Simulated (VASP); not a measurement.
# BIr (Pm-3m) in VASP: notebook

The runs below take BIr through single point, with PBE.

Program: VASP 6.6.1. These are calculated values, not measurements. Logs are shortened: lines on timing, memory, paths and dates and some standing lists are left out, and cuts for length are marked.

## (1) The cell of the first run

It takes space group Pm-3m (No. 221, cubic). Conventional cell: a = 2.680 Å, b = 2.680 Å, c = 2.680 Å, α = 90.00°, β = 90.00°, γ = 90.00°. Within 3.1 Å of B (site symmetry m-3m) lie 8 Ir at 2.32 Å and 6 B at 2.68 Å. Ir (site symmetry m-3m) has 8 B at 2.32 Å and 6 Ir at 2.68 Å within 3.1 Å.

## (2) Single point, PBE

The input, INCAR:

```
SYSTEM = BIr
  PREC = Accurate
  ENCUT = 500
  EDIFF = 1E-6
  ISMEAR = -1
  SIGMA = 0.05
  LREAL = .FALSE.
  LASPH = .TRUE.
  NELM = 120
  ALGO = Normal
  ISIF = 2
  LWAVE = .FALSE.
  LCHARG = .TRUE.
  GGA = PE
  LELF = .TRUE.
  LVHAR = .TRUE.
  NBANDS = 13
  GGA_COMPAT = .FALSE.
```

The input, KPOINTS:

```
Automatic mesh
0
G
  10 10 10
  0 0 0
```

The input, POSCAR:

```
BIr
1.0
    2.6800790224      0.0000000000      0.0000000000
    0.0000000000      2.6800790224      0.0000000000
    0.0000000000      0.0000000000      2.6800790224
B Ir
1 1
Direct
    0.5000000000      0.5000000000      0.5000000000
    0.0000000000      0.0000000000      0.0000000000
```

Potentials or basis: VASP PAW PBE potentials, release 64 (B, Ir).

Started as:

```bash
> cat potpaw_PBE.64/B/POTCAR potpaw_PBE.64/Ir/POTCAR > POTCAR
> mpirun -np 1 vasp_std > vasp.out
```

OUTCAR:

```text
SYSTEM = BIr
   PREC = Accurate
   ENCUT = 500
   EDIFF = 1E-6
   ISMEAR = -1
   LREAL = .FALSE.
   LASPH = .TRUE.
   NELM = 120
   ISIF = 2
   GGA = PE

 ion  position               nearest neighbor table
   1  0.500  0.500  0.500-   2 2.32   2 2.32   2 2.32   2 2.32   2 2.32   2 2.32   2 2.32   2 2.32

   2  0.000  0.000  0.000-   1 2.32   1 2.32   1 2.32   1 2.32   1 2.32   1 2.32   1 2.32   1 2.32

  LATTYP: Found a simple cubic cell.
 ALAT       =     2.6800790224

  Lattice vectors:

 A1 = (   2.6800790224,   0.0000000000,   0.0000000000)
 A2 = (   0.0000000000,   2.6800790224,   0.0000000000)
 A3 = (   0.0000000000,   0.0000000000,   2.6800790224)

Analysis of symmetry for initial positions (statically):
=====================================================================
 Subroutine PRICEL returns:
 Original cell was already a primitive cell.

 Routine SETGRP: Setting up the symmetry group for a
 simple cubic supercell.

 Subroutine GETGRP returns: Found 48 space group operations
 (whereof 48 operations were pure point group operations)
 out of a pool of 48 trial point group operations.

The static configuration has the point symmetry O_h .

Analysis of symmetry for dynamics (positions and initial velocities):
=====================================================================
 Subroutine PRICEL returns:
 Original cell was already a primitive cell.

 Routine SETGRP: Setting up the symmetry group for a
 simple cubic supercell.

 Subroutine GETGRP returns: Found 48 space group operations
 (whereof 48 operations were pure point group operations)
 out of a pool of 48 trial point group operations.

The dynamic configuration has the point symmetry O_h .

 Subroutine INISYM returns: Found 48 space group operations
 (whereof 48 operations are pure point group operations),
 and found     1 'primitive' translations

----------------------------------------------------------------------------------------

                                     Primitive cell

  volume of cell :      19.2505

  direct lattice vectors                    reciprocal lattice vectors
     2.680079022  0.000000000  0.000000000     0.373123326  0.000000000  0.000000000
     0.000000000  2.680079022  0.000000000     0.000000000  0.373123326  0.000000000
     0.000000000  0.000000000  2.680079022     0.000000000  0.000000000  0.373123326

  length of vectors
     2.680079022  2.680079022  2.680079022     0.373123326  0.373123326  0.373123326

  position of ions in fractional coordinates (direct lattice)
     0.500000000  0.500000000  0.500000000
     0.000000000  0.000000000  0.000000000

  ion indices of the primitive-cell ions
   primitive index   ion index
                 1           1
                 2           2

----------------------------------------------------------------------------------------

 KPOINTS: Automatic mesh

Automatic generation of k-mesh.
 Grid dimensions read from file:
 generate k-points for:   10   10   10

 Generating k-lattice:

  Cartesian coordinates                     Fractional coordinates (reciprocal lattice)
     0.037312333  0.000000000  0.000000000     0.100000000  0.000000000  0.000000000
     0.000000000  0.037312333  0.000000000     0.000000000  0.100000000  0.000000000
     0.000000000  0.000000000  0.037312333     0.000000000  0.000000000  0.100000000

  Length of vectors
     0.037312333  0.037312333  0.037312333

  Shift w.r.t. Gamma in fractional coordinates (k-lattice)
     0.000000000  0.000000000  0.000000000

 Subroutine IBZKPT returns following result:
 ===========================================

 Found     56 irreducible k-points:

 Following reciprocal coordinates:
            Coordinates               Weight
  0.000000  0.000000  0.000000      1.000000
  0.100000  0.000000  0.000000      6.000000
  0.200000  0.000000  0.000000      6.000000
  0.300000  0.000000  0.000000      6.000000
  0.400000  0.000000  0.000000      6.000000
  0.500000  0.000000  0.000000      3.000000
[... 16 lines left out ...]
  0.200000  0.100000  0.100000     24.000000
  0.300000  0.100000  0.100000     24.000000
 [... further k-points ...]
   k-points           NKPTS =     56   k-points in BZ     NKDIM =     56   number of bands    NBANDS=     13
   number of dos      NEDOS =    301   number of ions     NIONS =      2
   total plane-waves  NPLWV =   8000
   dimension x,y,z NGX =    20 NGY =   20 NGZ =   20
   dimension x,y,z NGXF=    40 NGYF=   40 NGZF=   40
   ions per type =               1   1
   NGX,Y,Z   is equivalent  to a cutoff of  12.41, 12.41, 12.41 a.u.
   NGXF,Y,Z  is equivalent  to a cutoff of  24.81, 24.81, 24.81 a.u.
 SYSTEM =  BIr
   PREC   = accura    normal or accurate (medium, high low for compatibility)
   ISTART =      0    job   : 0-new  1-cont  2-samecut
   ICHARG =      2    charge: 1-file 2-atom 10-const
   ISPIN  =      1    spin polarized calculation?
   LNONCOLLINEAR =      F non collinear calculations
   LSORBIT =      F    spin-orbit coupling
   LASPH  =      T    aspherical Exc in radial PAW
   ENCUT  =  500.0 eV  36.75 Ry    6.06 a.u.   4.89  4.89  4.89*2*pi/ulx,y,z
   NELM   =    120;   NELMIN=  2; NELMDL= -5     # of ELM steps
   EDIFF  = 0.1E-05   stopping-criterion for ELM
   LREAL  =      F    real-space projection
   EDIFFG = 0.1E-04   stopping-criterion for IOM
   NSW    =      0    number of steps for IOM
   IBRION =     -1    ionic relax: 0-MD 1-quasi-New 2-CG
   NFREE  =      0    steps in history (QN), initial steepest desc. (CG)
   ISIF   =      2    stress and relaxation
   ISYM   =      2    0-nonsym 1-usesym 2-fastsym
   POTIM  = 0.5000    time-step for ionic-motion
   TEBEG  =    0.0;   TEEND  =   0.0 temperature during run
   PSTRESS=    0.0 pullay stress
   NELECT =      12.0000    total number of electrons
   NUPDOWN=      -1.0000    fix difference up-down
   EMIN   =  10.00;   EMAX   =-10.00  energy-range for DOS
   EFERMI =   0.00;   METHOD = LEGACY
   ISMEAR =    -1;   SIGMA  =   0.05  broadening in eV -4-tet -1-fermi 0-gaus
   EFERMI_NEDOS =   21; number of points for ismear=-14 and -15
   IALGO  =     38    algorithm
   IMIX   =      4    mixing-type and parameters
     AMIX     =   0.40;   BMIX     =  1.00
     AMIX_MAG =   1.60;   BMIX_MAG =  1.00
  volume/ion in A,a.u.               =       9.63        64.95
  Fermi-wavevector in a.u.,A,eV,Ry     =   1.398474  2.642732 26.609305  1.955729
  Thomas-Fermi vector in A             =   2.521628
   LORBIT       =      0    0 simple, 1 ext, 2 COOP (PROOUT), +10 PAW based schemes
   GGA     = PE    functional components
   LHFCALC =     F    Hartree Fock is set to
   AEXX    =    0.0000 exact exchange contribution
   IVDW    =     0    specifies the selected vdW correction
   LEPSILON=     F    determine dielectric tensor
   LRPA    =     F    only Hartree local field effects (RPA)
 non-spin polarized calculation
  energy-cutoff  :      500.00
  volume of cell :       19.25
 maximum number of plane-waves:       500
 NGX is ok and might be reduce to    20
   NGX =  9   NGY =  9   NGZ =  9

 number of electron      12.0000001 magnetization

 Free energy of the ion-electron system (eV)
  ---------------------------------------------------
  ext. energy  EPLUGINS =         0.00000000
  ---------------------------------------------------
  free energy    TOTEN  =       -15.15166453 eV

  energy without entropy =      -15.14844002  energy(sigma->0) =      -15.15005227

 E-fermi :  11.6228     XC(G=0): -13.9359

 val. band max:       11.5971787742   @ k =   0.4000   0.4000   0.3000
 cond. band min:      11.6506919718   @ k =   0.3000   0.0000   0.0000
 fundamental gap:      0.0535131976
 Fermi energy:        11.6228302029

 k-point     1 :       0.0000    0.0000    0.0000
  band No.  band energies     occupation
      1      -3.3995      2.00000
      2       4.1245      2.00000
      3       4.1245      2.00000
      4      10.3648      2.00000
      5      10.3648      2.00000
      6      10.3648      2.00000
      7      13.0814      0.00000
      8      13.0814      0.00000
      9      13.0814      0.00000
     10      22.6719      0.00000
     11      27.6233      0.00000
     12      27.6233      0.00000
     13      34.6704      0.00000

 k-point     2 :       0.1000    0.0000    0.0000
  band No.  band energies     occupation
      1      -3.1542      2.00000
      2       4.1998      2.00000
      3       4.2454      2.00000
      4       9.6287      2.00000
      5       9.6287      2.00000
      6      10.3966      2.00000
      7      12.6068      0.00000
      8      13.9351      0.00000
      9      13.9351      0.00000
     10      22.9525      0.00000
     11      26.5774      0.00000
     12      28.1640      0.00000
     13      34.2103      0.00000

 k-point     3 :       0.2000    0.0000    0.0000
  band No.  band energies     occupation
      1      -2.4558      2.00000
      2       4.4044      2.00000
      3       4.4084      2.00000
      4       8.4477      2.00000
      5       8.4477      2.00000
      6      10.4809      2.00000
      7      11.7898      0.06849
      8      15.4806      0.00000
      9      15.4806      0.00000
     10      23.3589      0.00000
     11      24.6296      0.00000
     12      29.3733      0.00000
     13      31.7153      0.00000

 k-point     4 :       0.3000    0.0000    0.0000
  band No.  band energies     occupation
      1      -1.4006      2.00000
      2       4.0817      2.00000
      3       4.6739      2.00000
      4       7.4538      2.00000
      5       7.4538      2.00000
      6      10.5873      2.00000
      7      11.6507      0.72837
      8      17.0923      0.00000
      9      17.0923      0.00000
     10      22.8537      0.00000
     11      23.5965      0.00000
     12      28.9239      0.00000
     13      29.1504      0.00000

 k-point     5 :       0.4000    0.0000    0.0000
  band No.  band energies     occupation
      1      -0.1275      2.00000
      2       3.0660      2.00000
      3       4.9076      2.00000
      4       6.8127      2.00000
      5       6.8127      2.00000
      6      10.6752      2.00000
      7      12.3461      0.00000
      8      18.4877      0.00000
      9      18.4877      0.00000
     10      21.6533      0.00000
     11      23.8530      0.00000
     12      26.6334      0.00000
     13      27.1287      0.00000
[... 257 lines left out ...]
 k-point    22 :       0.1000    0.1000    0.1000
  band No.  band energies     occupation
      1      -2.6726      2.00000
      2       4.4359      2.00000
      3       4.4359      2.00000
      4       8.5617      2.00000
      5       9.3679      2.00000
      6       9.3679      2.00000
      7      13.8152      0.00000
      8      13.8152      0.00000
      9      14.5877      0.00000
     10      23.4283      0.00000
     11      27.1543      0.00000
     12      27.1543      0.00000
     13      32.4729      0.00000

 k-point    23 :       0.2000    0.1000    0.1000
  band No.  band energies     occupation
      1      -1.9956      2.00000
      2       4.6315      2.00000
      3       4.6390      2.00000
      4       7.7778      2.00000
      5       8.1340      2.00000
      6       9.5289      2.00000
      7      12.9137      0.00000
      8      15.3734      0.00000
      9      15.4688      0.00000
     10      23.4543      0.00000
     11      25.6095      0.00000
     12      28.8239      0.00000
     13      30.9025      0.00000

 k-point    24 :       0.3000    0.1000    0.1000
  band No.  band energies     occupation
      1      -0.9793      2.00000
      2       4.1865      2.00000
      3       4.9239      2.00000
      4       7.0690      2.00000
      5       7.4551      2.00000
      6       9.7799      2.00000
      7      12.3212      0.00000
      8      16.4754      0.00000
      9      16.9380      0.00000
     10      22.9946      0.00000
     11      24.1492      0.00000
     12      28.3226      0.00000
     13      29.0709      0.00000

 [... further k-points ...]
[... 5 lines left out ...]
  --------------------------------------------------------------------------------------
  -------------------------------------------------------------------------------------
  Total        3.1102498      3.1102498      3.1102498      0.0000000     -0.0000000      0.0000000
  in kB      258.8588691    258.8588691    258.8588691      0.0000000     -0.0000000      0.0000000
  external PRESSURE =     258.8588691 kB  Pullay stress =       0.0000000 kB

 VOLUME and BASIS-vectors are now :
 -----------------------------------------------------------------------------
  energy-cutoff  :      500.00
  volume of cell :       19.25
      direct lattice vectors                 reciprocal lattice vectors
     2.680079022  0.000000000  0.000000000     0.373123326  0.000000000  0.000000000
     0.000000000  2.680079022  0.000000000     0.000000000  0.373123326  0.000000000
     0.000000000  0.000000000  2.680079022     0.000000000  0.000000000  0.373123326

 POSITION                                       TOTAL-FORCE (eV/Angst)
 -----------------------------------------------------------------------------------
      1.34004      1.34004      1.34004         0.000000      0.000000      0.000000
      0.00000      0.00000      0.00000         0.000000      0.000000      0.000000
 -----------------------------------------------------------------------------------
    total drift:                                0.000000      0.000000      0.000000

  FREE ENERGIE OF THE ION-ELECTRON SYSTEM (eV)
  ---------------------------------------------------
  free  energy   TOTEN  =       -15.1516645326 eV

  energy  without entropy=      -15.1484400154  energy(sigma->0) =      -15.15005227
```

Run time: 22 s. Hardware: 1 thread of Intel Xeon 8259CL, shared host; peak memory 0.13 GiB.

What came out:

```yaml
Free_energy: -15.1517 eV
Pressure: 25.9 GPa
Band_gap_on_the_k_mesh: zero (band 6 reaches 12.63 eV, above the bottom of band 7 at 11.60 eV)
```

Levels at points of the mesh, in eV from the Fermi level:
```
           k point  band 2  band 3  band 4  band 5  band 6  band 7  band 8  band 9  band 10  band 11
(0.00, 0.00, 0.00)   -7.50   -7.50   -1.26   -1.26   -1.26    1.46    1.46    1.46    11.05    16.00
(0.50, 0.00, 0.00)   -9.49   -6.62   -5.03   -5.03   -0.91    1.21    7.49    7.49     9.61    12.68
(0.50, 0.50, 0.00)   -6.66   -4.89   -4.89   -3.40   -3.40    0.84    3.67    4.41     6.15    14.57
(0.50, 0.50, 0.50)   -9.43   -9.43   -3.06    1.01    1.01    5.40    5.40    5.40     7.21     7.21
```

Caveat: spin-orbit coupling is left out, which moves the levels of the heavy elements.

## (3) Single point, PBE

This run uses another cell than the first one, of 10.03 Å³/atom, 1.043 times its volume.

Edit INCAR of step 2 so:

```diff
@@ -12,6 +12,4 @@
   LWAVE = .FALSE.
-  LCHARG = .TRUE.
+  LCHARG = .FALSE.
   GGA = PE
-  LELF = .TRUE.
-  LVHAR = .TRUE.
   NBANDS = 13
```

The input, KPOINTS:

```
regular mesh
0
G
  10 10 10
  0 0 0
```

The input, POSCAR:

```
BIr
1.0
    2.7175675004      0.0000000000      0.0000000000
    0.0000000000      2.7175675004      0.0000000000
    0.0000000000      0.0000000000      2.7175675004
B Ir
1 1
Direct
    0.5000000000      0.5000000000      0.5000000000
    0.0000000000      0.0000000000      0.0000000000
```

Potentials or basis: VASP PAW PBE potentials, release 64 (B, Ir).

Started as:

```bash
> cat potpaw_PBE.64/B/POTCAR potpaw_PBE.64/Ir/POTCAR > POTCAR
> mpirun -np 1 vasp_std > vasp.out
```

It took 19 s on 1 thread of Intel Xeon 8259CL, shared host; peak memory 0.14 GiB.

The run converged. Its results:

| Quantity | Value |
| --- | --- |
| Free energy | -15.2381 eV |
| Pressure | 8.4 GPa |
| Band gap on the k mesh | zero (band 6 reaches 11.83 eV, above the bottom of band 7 at 10.85 eV) |

Levels at points of the mesh, in eV from the Fermi level:
| k point | band 2 | band 3 | band 4 | band 5 | band 6 | band 7 | band 8 | band 9 | band 10 | band 11 |
| --- | --- | --- | --- | --- | --- | --- | --- | --- | --- | --- |
| (0.00, 0.00, 0.00) | -7.06 | -7.06 | -1.20 | -1.20 | -1.20 | 1.53 | 1.53 | 1.53 | 10.43 | 15.74 |
| (0.50, 0.00, 0.00) | -9.22 | -6.23 | -4.74 | -4.74 | -0.88 | 1.13 | 7.25 | 7.25 | 9.74 | 12.33 |
| (0.50, 0.50, 0.00) | -6.31 | -4.64 | -4.64 | -3.19 | -3.19 | 0.75 | 3.69 | 4.07 | 5.81 | 14.29 |
| (0.50, 0.50, 0.50) | -8.92 | -8.92 | -3.03 | 0.91 | 0.91 | 5.29 | 5.29 | 5.29 | 6.91 | 6.91 |

Caveat: spin-orbit coupling is left out, which moves the levels of the heavy elements.

## (4) Single point, PBE

This run uses another cell than the first one, of 10.24 Å³/atom, 1.064 times its volume.

The input, INCAR:

```
PREC = Accurate
ENCUT = 500
EDIFF = 1E-6
ISMEAR = -1
SIGMA = 0.03
LREAL = False
LASPH = True
NELM = 120
ALGO = Normal
ISIF = 2
LWAVE = False
LCHARG = True
GGA = PE
LELF = True
LVHAR = True
NBANDS = 13
GGA_COMPAT = False
```

The input, KPOINTS:

```
Automatic mesh
0
Gamma
  6 6 6
```

The input, POSCAR:

```
BIr
1.0
    2.7359300000      0.0000000000      0.0000000000
    0.0000000000      2.7359300000      0.0000000000
    0.0000000000      0.0000000000      2.7359300000
B Ir
1 1
Direct
    0.5000000000      0.5000000000      0.5000000000
    0.0000000000      0.0000000000      0.0000000000
```

Started as:

```bash
> cat potpaw_PBE.64/B/POTCAR potpaw_PBE.64/Ir/POTCAR > POTCAR
> mpirun -np 1 vasp_std > vasp.out
```

Wall time 4 s (1 thread of Intel Xeon Platinum 8488C (Sapphire Rapids), shared host); peak memory 0.13 GiB.

It converged, with:

```
Free energy            : -15.2936 eV
Pressure               : 0.4 GPa
Band gap on the k mesh : zero (band 6 reaches 11.41 eV, above the bottom of band 7 at 10.77 eV)
```

Levels at points of the mesh, in eV from the Fermi level:
| k point | band 3 | band 4 | band 5 | band 6 | band 7 | band 8 | band 9 | band 10 |
| --- | --- | --- | --- | --- | --- | --- | --- | --- |
| (0.00, 0.00, 0.00) | -7.33 | -1.66 | -1.66 | -1.66 | 1.14 | 1.14 | 1.14 | 9.70 |
| (0.50, 0.00, 0.00) | -6.53 | -5.06 | -5.06 | -1.35 | 0.61 | 6.70 | 6.70 | 9.36 |
| (0.50, 0.50, 0.00) | -4.95 | -4.95 | -3.57 | -3.57 | 0.23 | 3.29 | 3.47 | 5.17 |
| (0.50, 0.50, 0.50) | -9.13 | -3.43 | 0.38 | 0.38 | 4.78 | 4.78 | 4.78 | 6.32 |

Caveat: the k points lie up to 0.38 Å⁻¹ apart; spin-orbit coupling is left out, which moves the levels of the heavy elements.

## (5) Single point, PBE (volume scaled by 0.96)

The input, INCAR:

```
ALGO = Normal
EDIFF = 1E-6
ENCUT = 500
GGA = PE
GGA_COMPAT = False
ISIF = 2
ISMEAR = -1
LASPH = True
LCHARG = False
LREAL = False
LWAVE = False
NBANDS = 13
NELM = 120
PREC = Accurate
SIGMA = 0.05
```

The input, KPOINTS:

```
k-points
0
Gamma
  10 10 10
```

The input, POSCAR:

```
BIr
1.0
    2.6989534402      0.0000000000      0.0000000000
    0.0000000000      2.6989534402      0.0000000000
    0.0000000000      0.0000000000      2.6989534402
B Ir
1 1
Direct
    0.5000000000      0.5000000000      0.5000000000
    0.0000000000      0.0000000000      0.0000000000
```

Started as:

```bash
> cat potpaw_PBE.64/B/POTCAR potpaw_PBE.64/Ir/POTCAR > POTCAR
> mpirun -np 1 vasp_std > vasp.out
```

It took 13 s on 1 thread of AMD EPYC 9R14 (Zen 4), shared host; peak memory 0.11 GiB.

The run converged. Its results:

| Quantity | Value |
| --- | --- |
| Free energy | -15.2061 eV |
| Pressure | 16.6 GPa |
| Band gap on the k mesh | zero (band 6 reaches 12.22 eV, above the bottom of band 7 at 11.22 eV) |

Levels at points of the mesh, in eV from the Fermi level:
| k point | band 3 | band 4 | band 5 | band 6 | band 7 | band 8 | band 9 | band 10 |
| --- | --- | --- | --- | --- | --- | --- | --- | --- |
| (0.00, 0.00, 0.00) | -7.27 | -1.23 | -1.23 | -1.23 | 1.50 | 1.50 | 1.50 | 10.73 |
| (0.50, 0.00, 0.00) | -6.42 | -4.88 | -4.88 | -0.90 | 1.17 | 7.37 | 7.37 | 9.68 |
| (0.50, 0.50, 0.00) | -4.76 | -4.76 | -3.29 | -3.29 | 0.80 | 3.68 | 4.24 | 5.98 |
| (0.50, 0.50, 0.50) | -9.17 | -3.04 | 0.96 | 0.96 | 5.35 | 5.35 | 5.35 | 7.05 |

Caveat: the cell differs from its parent crystal (volume scaled by 0.96); spin-orbit coupling is left out, which moves the levels of the heavy elements.

[end of part 1 of 2]
